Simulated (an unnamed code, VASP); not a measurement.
**Cross-check of Si6H (H-terminated Si(111)) between VASP and the unnamed code**

Wanted: the spread between two codes on one cell, functional and k mesh. The structure shown is the end of the VASP relaxation below.

Calculated with the unnamed code; plane waves, with VASP 6.6.1 beside it; single point at PBE and band structure at PBE.

### Step 1. Set-up

The cell holds 14 atoms: 12 Si and 2 H. Its edges and angles: a = 3.867 Å, b = 3.867 Å, c = 35.516 Å, α = 90.0°, β = 90.0°, γ = 60.0°. It derives from Si. As first built, before any earlier steps moved the atoms: 12 layers of Si at this functional's lattice, H on top and H below. Vacuum lies along c.

As a file:

```xyz
14
Lattice="3.8669 0.0000 0.0000 1.9335 3.3489 0.0000 0.0000 0.0000 35.5161" Properties=species:S:1:pos:R:3
Si    0.0000    0.0000    9.4920
Si    1.9335    1.1163   10.2554
Si    1.9335    1.1163   12.6247
Si    3.8669    2.2326   13.4159
Si    3.8669    2.2326   15.7844
Si    0.0000    0.0000   16.5748
Si    0.0000    0.0000   18.9413
Si    1.9335    1.1163   19.7317
Si    1.9335    1.1163   22.1002
Si    3.8669    2.2326   22.8914
Si    3.8669    2.2326   25.2607
Si    0.0000    0.0000   26.0241
H     0.0000    0.0000    7.9855
H     0.0000    0.0000   27.5306
```

### Step 2. VASP: relaxation, PBE

This run makes the geometry at which the two programs are then compared.

Lines of VASP's logs that name or quote its potential files are left out.

INCAR

```
SYSTEM = Si6H
PREC = Normal
ENCUT = 320
EDIFF = 1E-05
NELM = 120
ISMEAR = 0
SIGMA = 0.03
LREAL = Auto
ALGO = Fast
GGA = PE
NBANDS = 39
LORBIT = 11
LWAVE = .FALSE.
LCHARG = .FALSE.
KPAR = 4
IBRION = 2
NSW = 60
ISIF = 2
EDIFFG = -0.03
POTIM = 0.4
MAXMIX = 40
IDIPOL = 3
LDIPOL = .TRUE.
DIPOL = 0.5 0.5 0.5
```

POSCAR

```
Si6H
1.0
    3.8669468306      0.0000000000      0.0000000000
    1.9334734153      3.3488741904      0.0000000000
    0.0000000000      0.0000000000     35.5160815455
Si H
12 2
Direct
    0.0000000000      0.0000000000      0.2666397800
    0.3333333300      0.3333333300      0.2888645600
    0.3333333300      0.3333333300      0.3555389100
    0.6666666700      0.6666666700      0.3777636900
    0.6666666700      0.6666666700      0.4444380400
    0.0000000000      0.0000000000      0.4666628300
    0.0000000000      0.0000000000      0.5333371700
    0.3333333300      0.3333333300      0.5555619600
    0.3333333300      0.3333333300      0.6222363100
    0.6666666700      0.6666666700      0.6444610900
    0.6666666700      0.6666666700      0.7111354400
    0.0000000000      0.0000000000      0.7333602200
    0.0000000000      0.0000000000      0.2252500700
    0.0000000000      0.0000000000      0.7747499300
```

KPOINTS

```
Automatic mesh
0
Gamma
9 9 1
0 0 0
```

The projector-augmented-wave data sets are Si and H (PBE family, release 64).

Launch:

```sh
$ mpirun -np 4 vasp_std
```

Numbers of over 12 decimals in the logs are rounded to 6 here.

The program printed:

```text
[banner, memory and clock lines left out]
running    4 mpi-ranks, on    1 nodes
 distrk:  each k-point on    1 cores,    4 groups
 distr:  one band on    1 cores,    1 groups

 POSCAR found type information on POSCAR SiH
 POSCAR found :  2 types and      14 ions
 LDA part: xc-table for (Slater+PW92), standard interpolation
 POSCAR, INCAR and KPOINTS ok, starting setup
 FFT: planning ... GRIDC
 FFT: planning ... GRID_SOFT
 FFT: planning ... GRID
 WAVECAR not read
 entering main loop
       N       E                     dE             d eps       ncg     rms          rms(c)
DAV:   1     0.141663498468E+03    0.14166E+03   -0.13273E+04   936   0.669E+02
DAV:   2    -0.596026100759E+02   -0.20127E+03   -0.19265E+03  1300   0.149E+02
DAV:   3    -0.728359550232E+02   -0.13233E+02   -0.13048E+02  1099   0.373E+01
DAV:   4    -0.732994697344E+02   -0.46351E+00   -0.46215E+00  1386   0.832E+00
DAV:   5    -0.733133081653E+02   -0.13838E-01   -0.13831E-01  1288   0.138E+00    0.129E+01
RMM:   6    -0.721798357299E+02    0.11335E+01   -0.54522E-01   936   0.225E+00    0.772E+00
RMM:   7    -0.716431985177E+02    0.53664E+00   -0.14957E+00   978   0.386E+00    0.692E-01
RMM:   8    -0.716372205473E+02    0.59780E-02   -0.12173E-01   956   0.127E+00    0.264E-01
RMM:   9    -0.716377506001E+02   -0.53005E-03   -0.28427E-02  1024   0.604E-01    0.243E-01
RMM:  10    -0.716378401913E+02   -0.89591E-04   -0.68132E-03  1089   0.294E-01    0.220E-01
RMM:  11    -0.716381580877E+02   -0.31790E-03   -0.14068E-03   971   0.135E-01    0.105E-01
RMM:  12    -0.716370912215E+02    0.10669E-02   -0.25310E-03   940   0.147E-01    0.929E-02
RMM:  13    -0.716371184553E+02   -0.27234E-04   -0.39709E-04  1028   0.677E-02    0.809E-02
RMM:  14    -0.716371279976E+02   -0.95423E-05   -0.85155E-05   830   0.294E-02
   1 F= -.71637128E+02 E0= -.71637128E+02  d E =-.716371E+02
[...]
2 F= -.71660370E+02 E0= -.71660370E+02  d E =-.232422E-01
[...]
3 F= -.71665845E+02 E0= -.71665845E+02  d E =-.287165E-01
[...]
4 F= -.71665861E+02 E0= -.71665861E+02  d E =-.287333E-01
[...]
5 F= -.71665852E+02 E0= -.71665852E+02  d E =-.287238E-01
 curvature:  -0.37 expect dE=-0.100E-03 dE for cont linesearch -0.963E-05
 ZBRENT: accuracy reached
 trial: gam=-0.01451 g(F)=  0.270E-03 g(S)=  0.000E+00 ort = 0.145E-02 (trialstep = 0.934E+00)
 search vector abs. value=  0.245E-03
 bond charge predicted
       N       E                     dE             d eps       ncg     rms          rms(c)
DAV:   1    -0.716660276900E+02   -0.17552E-03   -0.19193E-03  1020   0.171E-01    0.248E-02
RMM:   2    -0.716660325138E+02   -0.48238E-05   -0.11070E-04   954   0.445E-02    0.249E-02
RMM:   3    -0.716660322691E+02    0.24472E-06   -0.27936E-05   715   0.225E-02
   6 F= -.71666032E+02 E0= -.71666032E+02  d E =-.180517E-03
 trial-energy change:   -0.000181  1 .order   -0.000182   -0.000232   -0.000132
 step:   2.1718(harm=  2.1718)  dis= 0.00352  next Energy=   -71.666122 (dE=-0.270E-03)
 reached required accuracy - stopping structural energy minimisation
```

OUTCAR, selected parts (step 2):

```text
ion  position               nearest neighbor table
   1  0.000  0.000  0.267-  13 1.47   2 2.37   2 2.37   2 2.37
   2  0.333  0.333  0.289-   1 2.37   1 2.37   1 2.37   3 2.37
   3  0.333  0.333  0.356-   4 2.37   4 2.37   2 2.37   4 2.37
   4  0.667  0.667  0.378-   3 2.37   3 2.37   5 2.37   3 2.37
   5  0.667  0.667  0.444-   4 2.37   6 2.37   6 2.37   6 2.37
   6  0.000  0.000  0.467-   7 2.37   5 2.37   5 2.37   5 2.37
   7  0.000  0.000  0.533-   6 2.37   8 2.37   8 2.37   8 2.37
   8  0.333  0.333  0.556-   9 2.37   7 2.37   7 2.37   7 2.37
   9  0.333  0.333  0.622-  10 2.37  10 2.37   8 2.37  10 2.37
  10  0.667  0.667  0.644-   9 2.37   9 2.37  11 2.37   9 2.37
  11  0.667  0.667  0.711-  12 2.37  12 2.37  12 2.37  10 2.37
  12  0.000  0.000  0.733-  14 1.47  11 2.37  11 2.37  11 2.37
  13  0.000  0.000  0.225-   1 1.47
  14  0.000  0.000  0.775-  12 1.47

  LATTYP: Found a hexagonal cell.
 ALAT       =     3.8669468306
 C/A-ratio  =     9.1845280272

 Subroutine GETGRP returns: Found 12 space group operations
 (whereof 12 operations were pure point group operations)

The static configuration has the point symmetry D_3d.

 Found     12 irreducible k-points:

   k-points           NKPTS =     12   k-points in BZ     NKDIM =     12   number of bands    NBANDS=     39

   dimension x,y,z NGX =    18 NGY =   18 NGZ =  160
   dimension x,y,z NGXF=    36 NGYF=   36 NGZF=  320

   ENCUT  =  320.0 eV  23.52 Ry    4.85 a.u.   5.64  5.64 51.80*2*pi/ulx,y,z

   NELECT =      50.0000    total number of electrons

 k-points in reciprocal lattice and weights: Automatic mesh
   0.00000000  0.00000000  0.00000000       0.012
   0.11111111  0.00000000  0.00000000       0.074
   0.22222222  0.00000000  0.00000000       0.074
   0.33333333  0.00000000  0.00000000       0.074
   0.44444444  0.00000000  0.00000000       0.074
   0.22222222  0.11111111  0.00000000       0.074
   0.33333333  0.11111111  0.00000000       0.148
   0.44444444  0.11111111  0.00000000       0.148
  -0.44444444  0.11111111  0.00000000       0.074
   0.44444444  0.22222222  0.00000000       0.074
  -0.44444444  0.22222222  0.00000000       0.148
  -0.33333333  0.33333333  0.00000000       0.025

 dipolmoment           0.000000      0.000000      0.000000 electrons x Angstroem

 average (electrostatic) potential at core
       1 -88.1254       2 -88.1179       3 -88.2020       4 -88.1994       5 -88.2011
       6 -88.2003       7 -88.2003       8 -88.2011       9 -88.1994      10 -88.2020
      11 -88.1179      12 -88.1254      13 -35.5939      14 -35.5939

 E-fermi :   0.9908

 k-point     1 :       0.0000    0.0000    0.0000
  band No.  band energies     occupation
    ...
     21       0.3495      2.00000
     22       0.6194      2.00000
     23       0.6194      2.00000
     24       0.8266      2.00000
     25       0.8266      2.00000
     26       2.4115      0.00000
     27       2.5314      0.00000
     28       2.7273      0.00000
     29       2.9845      0.00000
     30       3.2659      0.00000
    ...

 k-point     2 :       0.1111    0.0000    0.0000
  band No.  band energies     occupation
    ...
     21      -0.0520      2.00000
     22       0.1278      2.00000
     23       0.3099      2.00000
     24       0.4313      2.00000
     25       0.6604      2.00000
     26       3.0706      0.00000
     27       3.0839      0.00000
     28       3.1751      0.00000
     29       3.2680      0.00000
     30       3.5066      0.00000
    ...

 k-point     3 :       0.2222    0.0000    0.0000
  band No.  band energies     occupation
    ...
     21      -0.6801      2.00000
     22      -0.3451      2.00000
     23      -0.0045      2.00000
     24      -0.0041      2.00000
     25       0.2542      2.00000
     26       2.3372      0.00000
     27       2.5778      0.00000
     28       2.7902      0.00000
     29       3.1153      0.00000
     30       3.2334      0.00000
    ...

  Total       -0.3664354     -0.3664354     -0.8254446      0.0000000      0.0000000      0.0000000
  in kB       -1.2764857     -1.2764857     -2.8754542      0.0000000      0.0000000      0.0000000
  external PRESSURE =      -1.8094752 kB  Pullay stress =       0.0000000 kB

  energy-cutoff  :      320.00
  volume of cell :      459.93
      direct lattice vectors                 reciprocal lattice vectors
     3.866946831  0.000000000  0.000000000     0.258601952 -0.149303907  0.000000000
     1.933473415  3.348874190  0.000000000     0.000000000  0.298607814  0.000000000
     0.000000000  0.000000000 35.516081546     0.000000000  0.000000000  0.028156259

 POSITION                                       TOTAL-FORCE (eV/Angst)
 -----------------------------------------------------------------------------------
      0.00000      0.00000      9.49196         0.000000     -0.000000      0.028624
      1.93347      1.11629     10.25537         0.000000     -0.000000     -0.003914
      1.93347      1.11629     12.62470        -0.000000     -0.000000     -0.017007
      3.86695      2.23258     13.41590         0.000000      0.000000     -0.014595
      3.86695      2.23258     15.78437         0.000000     -0.000000     -0.004386
      3.86695      0.00000     16.57480        -0.000000      0.000000     -0.000290
      0.00000      0.00000     18.94128         0.000000     -0.000000      0.000290
      1.93347      1.11629     19.73172         0.000000     -0.000000      0.004386
      1.93347      1.11629     22.10018        -0.000000      0.000000      0.014595
      3.86695      2.23258     22.89139        -0.000000     -0.000000      0.017007
      3.86695      2.23258     25.26071         0.000000     -0.000000      0.003914
      5.80042      3.34887     26.02412        -0.000000     -0.000000     -0.028624
      5.80042      3.34887      7.98545        -0.000000      0.000000      0.014270
      3.86695      0.00000     27.53063         0.000000     -0.000000     -0.014270
 -----------------------------------------------------------------------------------
    total drift:                               -0.000000      0.000000      0.000000

  FREE ENERGIE OF THE ION-ELECTRON SYSTEM (eV)
  ---------------------------------------------------
  free  energy   TOTEN  =       -71.6660322691 eV

  energy  without entropy=      -71.6660322691  energy(sigma->0) =      -71.66603227

 reached required accuracy - stopping structural energy minimisation

 vacuum level on the upper side and lower side of the slab         5.314         5.314

 total charge
# of ion       s       p       d       tot
------------------------------------------
    1        0.742   0.960   0.000   1.702
    2        0.746   0.947   0.000   1.693
    3        0.749   0.932   0.000   1.681
    4        0.751   0.931   0.000   1.682
    5        0.751   0.930   0.000   1.681
    6        0.751   0.931   0.000   1.682
    7        0.751   0.931   0.000   1.682
    8        0.751   0.930   0.000   1.681
    9        0.751   0.931   0.000   1.682
   10        0.749   0.932   0.000   1.681
   11        0.746   0.947   0.000   1.693
   12        0.742   0.960   0.000   1.702
   13        0.560   0.012   0.000   0.572
   14        0.560   0.012   0.000   0.572
--------------------------------------------------
tot         10.101  11.285   0.000  21.386

[... 3 further parts left out ...]
```

The gap is read on the k-mesh alone, so it is an upper bound where the band edges lie off the mesh. The run keeps the 12 symmetry operations of its start, so it cannot find a distortion of lower symmetry.

(Part 1 of 2 ends here.)

[Lines on the potential files, build, host, timing and source positions are cut from VASP's logs without a mark.]

[Logs are printed without paths, hosts, clocks, repeated set-up lines and the standing remarks that a program may print on its own settings, such as how far it seeks lower states.]

[Hosts, paths, dates, database ids (printed as entryN), source tags and the programs' standing remarks are cut or masked in the printed files.]
